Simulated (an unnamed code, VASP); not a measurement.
**PtSe2: VASP beside the unnamed code**

Wanted: the spread between two codes on one cell, functional and k mesh. Of the first pair: The structure shown is the start of the unnamed-code relaxation below; VASP solves that cell, so the two are compared at the walk's first step.

Calculated with the unnamed code; plane waves, with VASP 6.6.1 beside it; PBE.

## Step 1: The starting structure

The cell holds 3 atoms: 1 Pt and 2 Se. Cell: a = 3.748 Å, b = 3.861 Å, c = 29.927 Å, α = 90.0°, β = 90.0°, γ = 119.0°. Vacuum lies along c.

## Step 2: unnamed code: relaxation, PBE

The unnamed code runs on its PAW soft_1 files.

The two programs are compared at the cell with which this relaxation starts, whose forces are those of its first step.

The input, input.yaml:

```yaml
crystal:
  lattice:
    - [3.7481554773, 0.0, 0.0]
    - [-1.8740777386, 3.375837775, 0.0]
    - [0.0, 0.0, 29.9272]
  atoms:
    - { symbol: Pt, position: [0.0, 0.0, 0.3341441899] }
    - { symbol: Se, position: [0.3306371925, 0.6612743849, 0.3768400532] }
    - { symbol: Se, position: [0.6693628075, 0.3387256151, 0.2914483266] }
  periodic: [true, true, false]
kpoints:
  mp_grid: { grid: [9, 9, 1] }
hamiltonian:
  xc: pbe
  pseudopotentials: { kind: paw, paw: { folder: soft_1 } }
scf:
  occupations: { method: gaussian, width: 0.02 }
output:
  forces: true
  stress: true
  eigenvalues: true
relax:
  adjacent_minimum: "off"
  f_tol: 0.001
  max_steps: 60
```

Launch:

```sh
dft run input.yaml --threads 4 --pin off --max-ram 16384MiB --backend cpu --events-out ev --progress --plain --runs-dir out
```

Numbers of over 12 decimals in the logs are rounded to 6 here.

The log of the run:

```text
Warning: output.stress: scf.convergence.dr2_threshold = 1e-9 eV (the default of a walk held to its f_tol) is looser than the 3e-10 eV advised for a printed stress (1e-10 eV for each atom of the cell: 3). What an SCF threshold leaves in a stress goes as its square root, and in the free energy as the threshold itself, and one threshold admits the most on a small cell: [figures from the program's tests cut] Every solve  [...]
Engine: dft, aarch64-unknown-linux-gnu
Pseudopotentials: kind: paw
Pseudopotential: Pt, paw, valence charge 18, recommended cutoff 420 eV (normal), soft_1/Pt.paw
Pseudopotential: Se, paw, valence charge 16, recommended cutoff 420 eV (normal), soft_1/Se.paw
Functional definition: PBE
  parameter kappa = 0.804
  parameter beta = 0.066725
  exchange = pbe_x(kappa = kappa, mu = beta*pi^2/3)
  correlation = pbe_c(beta = beta)
Crystal: 3 atoms, lattice volume = 378.674 Å³
Basis set: ecut = 420 eV, 7453 PW (Γ), exchange–correlation on 54×54×432 points (8 copies of the dense FFT grid, shifted against one another)
Bands: 30, of which v1, the nominal top of the filled ones, is band 25 counted from 1 (24 counted from 0)
Symmetry: 4 space group operations
Space group: C2/m (ITA 12), of the structure as read, at distance tolerance 7.2e-5 Å
k-points: 25 of 81
Non-local potential: Pt, projectors of the file, l = 0: 3, l = 1: 2, l = 2: 2, l = 3: 1
Non-local potential: Se, projectors of the file, l = 0: 2, l = 1: 2, l = 2: 3, l = 3: 1
PAW form: soft (Blöchl's): semilocal exchange-correlation on the pseudo side does not see the compensation charge
PAW one-centre angular grid: Pt, 590 points (default); XC on 64 Gauss nodes
PAW one-centre angular grid: Se, 590 points (default); XC on 64 Gauss nodes
Initial density: superposition of atomic densities (neutral atoms: chi_scale 0, normalization atom)
Initial wavefunctions: pseudopotential atomic-orbital guess
Functional: x = pbe(κ = 0.804, μ = 0.219515), c = pbe(β = 0.066725)
SCF iter   1: F=—  HF=-23464.846660 eV  |F-HF|=—  |Δ(HF+E_count)|=         —  Δρ=3.31e-2  dr2=4.68e0  ethr=3.10e-3  ⟨swp⟩=13.8  Hψ=4692  notcnv=0
preconditioner: auto → Resta (q_TF=auto, 1.947 Å⁻¹)  ε∞=2.0  [insulator: Δε(μ)=1.471 eV  Ē_g=9.069 eV  σ=0.020 eV  W_gap=1.00  n_scr=40 (ndim 8)  ℏωp=9.0 eV  f_vac=0.790  D(μ)=0.00/eV (n_scr^D=0)  ε∞_Penn≈2.0  vacuum switching on, ρ_ref=6.0e-3 e/Å³]
SCF iter   2: F=—  HF=-23464.758237 eV  |F-HF|=—  |Δ(HF+E_count)|=   8.84e-2  Δρ=2.23e-2  dr2=3.85e0  ethr=3.10e-3  ⟨swp⟩=4.3  Hψ=2121  notcnv=0  defer=25
SCF iter   3: F=—  HF=-23464.043812 eV  |F-HF|=—  |Δ(HF+E_count)|=   7.14e-1  Δρ=7.87e-3  dr2=9.64e-2  ethr=3.10e-3  ⟨swp⟩=3.2  Hψ=1617  notcnv=0  defer=24
SCF iter   4: F=—  HF=-23464.027626 eV  |F-HF|=—  |Δ(HF+E_count)|=   1.62e-2  Δρ=7.82e-4  dr2=2.59e-3  ethr=1.93e-4  ⟨swp⟩=3.6  Hψ=1569  notcnv=0  defer=25
SCF iter   5: F=—  HF=-23464.027056 eV  |F-HF|=—  |Δ(HF+E_count)|=   5.69e-4  Δρ=2.47e-4  dr2=1.57e-4  ethr=5.17e-6  ⟨swp⟩=4.0  Hψ=1906  notcnv=0  defer=25
SCF iter   6: F=—  HF=-23464.027121 eV  |F-HF|=—  |Δ(HF+E_count)|=   6.50e-5  Δρ=5.84e-5  dr2=1.71e-5  ethr=3.14e-7  ⟨swp⟩=4.0  Hψ=1655  notcnv=0  defer=25
SCF iter   7: F=—  HF=-23464.027215 eV  |F-HF|=—  |Δ(HF+E_count)|=   9.34e-5  Δρ=1.63e-5  dr2=1.33e-6  ethr=3.42e-8  ⟨swp⟩=2.6  Hψ=1345  notcnv=0  defer=25
iter 8 did not close the SCF: its close was put off until two iterations running show no level that it waits for move by more than its bar (scf_convergence_deferred on its scf_iter line)
SCF iter   8: F=-23464.027216 eV  HF=-23464.027216 eV  |F-HF|=3.43e-8  |Δ(HF+E_count)|=   1.17e-6  Δρ=5.33e-6  dr2=7.97e-8  ethr=2.00e-10  ⟨swp⟩=16.8  Hψ=5141  notcnv=0
iter 9 did not close the SCF: its close was put off until two iterations running show no level that it waits for move by more than its bar (scf_convergence_deferred on its scf_iter line)
SCF iter   9: F=-23464.027216 eV  HF=-23464.027216 eV  |F-HF|=6.82e-9  |Δ(HF+E_count)|=   5.70e-8  Δρ=1.33e-6  dr2=1.16e-8  ethr=1.59e-10  ⟨swp⟩=6.1  Hψ=3470  notcnv=0
SCF iter  10: F=-23464.027216 eV  HF=-23464.027216 eV  |F-HF|=6.84e-10  |Δ(HF+E_count)|=  5.38e-10  Δρ=1.42e-7  dr2=7.07e-11  ethr=2.33e-11  ⟨swp⟩=3.8  Hψ=2685  notcnv=0
SCF 1 converged in 10 iterations: F = -23464.027216 eV  dr2 = 7.07e-11
  greatest PAW one-centre occupation: 1.000 electrons in one spin orbital (limit 2), on the Pt atom at site 0 (counted from 0), in its partial waves of l = 0
relax step   1: F+E_penalty+E_count = -23464.02721603 eV  Δ(F+E_penalty+E_count) = +0.000e0 eV  max|allowed force component| = 1.019e-1 eV/Å  Δτ_max = 0.0000 Å  (10 SCF iters, dr2 threshold 1.00e-7 eV, accepted)
[...]
relax step   2: F+E_penalty+E_count = -23464.02662941 eV  Δ(F+E_penalty+E_count) = +5.866e-4 eV  max|allowed force component| = 1.361e-1 eV/Å  Δτ_max = 0.0234 Å  (5 SCF iters, dr2 threshold 6.49e-7 eV, rejected (line search))
[...]
relax step   3: F+E_penalty+E_count = -23464.02837427 eV  Δ(F+E_penalty+E_count) = -1.158e-3 eV  max|allowed force component| = 4.769e-3 eV/Å  Δτ_max = 0.0108 Å  (6 SCF iters, dr2 threshold 1.00e-7 eV, accepted)
[...]
relax step   4: F+E_penalty+E_count = -23464.02837781 eV  Δ(F+E_penalty+E_count) = -3.539e-6 eV  max|allowed force component| = 1.070e-3 eV/Å  Δτ_max = 0.0008 Å  (5 SCF iters, accepted)
[...]
relax step   5: F+E_penalty+E_count = -23464.02837796 eV  Δ(F+E_penalty+E_count) = -1.473e-7 eV  max|allowed force component| = 5.588e-6 eV/Å  Δτ_max = 0.0001 Å  (3 SCF iters, accepted)
SCF converged after 3 iterations
Free energy (F): -23464.028378 eV
Harris-Foulkes:  -23464.028378 eV  (|F-HF|=1.46e-11)
Internal energy: -23464.028378 eV  (E = F + TS)
E sigma→0 (E₀):  -23464.028378 eV
Fermi energy:    -5.065127 eV
--- Per-component energies (eV) ---
  E_band       = -1846.990210
  E_kinetic    = 814.216243
  E_local      = -117940.732048  (includes V_loc(G=0)·N_el)
  E_nonlocal   = -504.380398
  E_hartree    = 58464.666120
  E_xc         = -401.120879
  E_vxc        = -450.215862  (∫ρ·V_xc dr)
  E_paw        = -13744.524450  (= ΣΔE_a)
  E_vpaw       = -695.209564  (= ΣTr[D̂ρ^β])
  E_aug_tail   = 0.000355  (compensation charges beyond the density's cutoff)
  E_ewald      = 49847.846679
  E_smearing   = -0.000000  (= −TS)
  E_closure    = 0.000000  (closes the sum)
  Σ components = -23464.028378   (vs F -23464.028378, Δ=0.00e0)
--- Forces (eV/Å), atoms counted from 1 ---
  atom   1  Pt     0.00000000     0.00000000     0.00000000
  atom   2  Se    -0.00000000    -0.00000197     0.00000559
  atom   3  Se     0.00000000     0.00000197    -0.00000559
  max |Σ_I F_I| component: 0.00e0 eV/Å
--- 2D stress c σ (N/m, compression-positive) ---
       -0.686302      -0.000000      -0.000000
       -0.000000      -2.777527      -0.000000
        0.000000       0.000000       0.000000
  P = ½ c Tr σ = -1.7319 N/m
--- Band table (eV; the first three rows and the last of 25) ---
  k-point 0: bands = [... 21 lower, -6.8375, -6.2487, -5.9638, -5.7427, -2.9345, -2.9093, -1.3211 (-1.3212°), -0.4960, ... 1 higher]
  k-point 1: bands = [... 21 lower, -7.3388, -6.0945, -5.8614, -5.7666, -3.6523, -3.0593, -0.8865 (-0.8866°), -0.2742, ... 1 higher]
  k-point 2: bands = [... 21 lower, -7.8629, -6.2200, -6.0159, -5.8047, -4.4580, -3.2238, -0.1493 (-0.1495°), -0.0396, ... 1 higher]
  k-point 24: bands = [... 21 lower, -7.8299, -7.3401, -7.0072, -5.9346, -4.1852, -3.6065, 0.0007, 0.8912, ... 1 higher]
  ° read free of the cell's end (the report's vacuum.weakly_bound_levels)
--- Relaxed structure (5 steps of the walk, 4 accepted, 0 SCFs on fresh bases) ---
  F+E_penalty+E_count = -23464.02837796 eV   max|allowed force component| = 5.588e-6 eV/Å
  cell:  # Å, volume = 378.6738 Å³
    - [3.7481554773, -2.7757304050545722e-11, 0.0]
    - [-1.874077738625, 3.375838, 0.0]
    - [0.0, 0.0, 29.9272]
  atoms:
    - { symbol: Pt, position: [0.0, 0.0, 0.3341441899] }
    - { symbol: Se, position: [0.329923, 0.659846, 0.376516] }
    - { symbol: Se, position: [0.670077, 0.340154, 0.291772] }
```

Run time: 18 s. Hardware: 4 threads of Arm Neoverse V2, shared host; peak memory 0.8 GiB.

## Step 3: VASP: single point, PBE, start cell, pair 1

The same cell, functional, mesh and smearing now go to VASP, with its own data sets.

Lines of VASP's logs that name or quote its potential files are left out.

The input, INCAR:

```
SYSTEM = PtSe2
PREC = Accurate
ENCUT = 400
EDIFF = 1E-06
NELM = 120
ISMEAR = 0
SIGMA = 0.02
LREAL = .FALSE.
ALGO = Normal
GGA = PE
NBANDS = 17
LASPH = .TRUE.
LORBIT = 11
LWAVE = .FALSE.
LCHARG = .FALSE.
ISIF = 2
LDIPOL = .TRUE.
IDIPOL = 3
DIPOL = 0.5 0.5 0.334
LVHAR = .TRUE.
GGA_COMPAT = .FALSE.
EFERMI = MIDGAP
NELMDL = -8
```

The input, POSCAR:

```
PtSe2
1.0
    3.7481554773      0.0000000000      0.0000000000
   -1.8740777386      3.3758377750      0.0000000000
    0.0000000000      0.0000000000     29.9272000000
Pt Se
1 2
Direct
    0.0000000000      0.0000000000      0.3341441899
    0.3306371686      0.6612743373      0.3768400652
    0.6693628314      0.3387256627      0.2914483146
```

The input, KPOINTS:

```
Automatic mesh
0
Gamma
9 9 1
0 0 0
```

PAW data sets: Pt and Se (PBE family, release 64).

Launch:

```sh
mpirun -np 1 vasp_std
```

The log of the run:

```text
[banner, memory and clock lines left out]
running    1 mpi-ranks, on    1 nodes
 distrk:  each k-point on    1 cores,    1 groups
 distr:  one band on    1 cores,    1 groups

 POSCAR found type information on POSCAR PtSe
 POSCAR found :  2 types and       3 ions
 LDA part: xc-table for (Slater+PW92), standard interpolation
 POSCAR, INCAR and KPOINTS ok, starting setup
 FFT: planning ... GRIDC
 FFT: planning ... GRID_SOFT
 FFT: planning ... GRID
 WAVECAR not read
 entering main loop
       N       E                     dE             d eps       ncg     rms          rms(c)
DAV:   1     0.163523749330E+03    0.16352E+03   -0.58103E+03   850   0.726E+02
DAV:   2     0.473615023929E+01   -0.15879E+03   -0.15066E+03  1427   0.146E+02
DAV:   3    -0.148019412114E+02   -0.19538E+02   -0.19423E+02  1090   0.672E+01
DAV:   4    -0.150995009911E+02   -0.29756E+00   -0.29699E+00  1097   0.991E+00
DAV:   5    -0.151043428819E+02   -0.48419E-02   -0.48397E-02  1177   0.117E+00
DAV:   6    -0.151045096505E+02   -0.16677E-03   -0.16676E-03  1168   0.209E-01
DAV:   7    -0.151045167970E+02   -0.71465E-05   -0.71465E-05  1256   0.381E-02
DAV:   8    -0.151045171235E+02   -0.32654E-06   -0.32653E-06  1085   0.701E-03    0.113E+01
DAV:   9    -0.144978457352E+02    0.60667E+00   -0.52132E+00   982   0.206E+01    0.660E+00
DAV:  10    -0.142955392223E+02    0.20231E+00   -0.14699E+00   947   0.115E+01    0.300E+00
DAV:  11    -0.142558276590E+02    0.39712E-01   -0.10480E-01  1110   0.285E+00    0.729E-01
DAV:  12    -0.142510922011E+02    0.47355E-02   -0.25104E-02  1196   0.136E+00    0.202E-01
DAV:  13    -0.142512813026E+02   -0.18910E-03   -0.16727E-03  1136   0.266E-01    0.151E-01
DAV:  14    -0.142514568651E+02   -0.17556E-03   -0.22725E-04  1105   0.139E-01    0.801E-02
DAV:  15    -0.142514153698E+02    0.41495E-04   -0.24119E-04  1146   0.138E-01    0.325E-02
DAV:  16    -0.142514173820E+02   -0.20123E-05   -0.15966E-05  1094   0.225E-02    0.162E-02
DAV:  17    -0.142514476511E+02   -0.30269E-04   -0.35840E-05   933   0.249E-02    0.178E-02
DAV:  18    -0.142514635294E+02   -0.15878E-04   -0.28177E-06   928   0.957E-03    0.108E-02
DAV:  19    -0.142514832095E+02   -0.19680E-04   -0.16459E-06   764   0.539E-03    0.631E-03
DAV:  20    -0.142514990651E+02   -0.15856E-04   -0.14945E-06   864   0.827E-03    0.190E-03
DAV:  21    -0.142515094315E+02   -0.10366E-04   -0.10162E-06   833   0.550E-03    0.222E-03
DAV:  22    -0.142515114589E+02   -0.20274E-05   -0.59453E-08   955   0.122E-03    0.139E-03
DAV:  23    -0.142515143257E+02   -0.28668E-05   -0.18285E-07   866   0.177E-03    0.881E-04
DAV:  24    -0.142515151781E+02   -0.85236E-06   -0.25186E-08   936   0.823E-04
   1 F= -.14251515E+02 E0= -.14251515E+02  d E =0.000000E+00
```

Hardware: 1 MPI rank of AMD EPYC 9R45 (Zen 5), shared host.

[end of part 1 of 2]

[Lines on the potential files, build, host, timing and source positions are cut from VASP's logs without a mark.]

[Logs are printed without paths, hosts, clocks, repeated set-up lines and the standing remarks that a program may print on its own settings, such as how far it seeks lower states.]

[Hosts, paths, dates, database ids (printed as entryN), source tags and the programs' standing remarks are cut or masked in the printed files.]

[VASP runs that did not converge can be left out without a line of their own.]
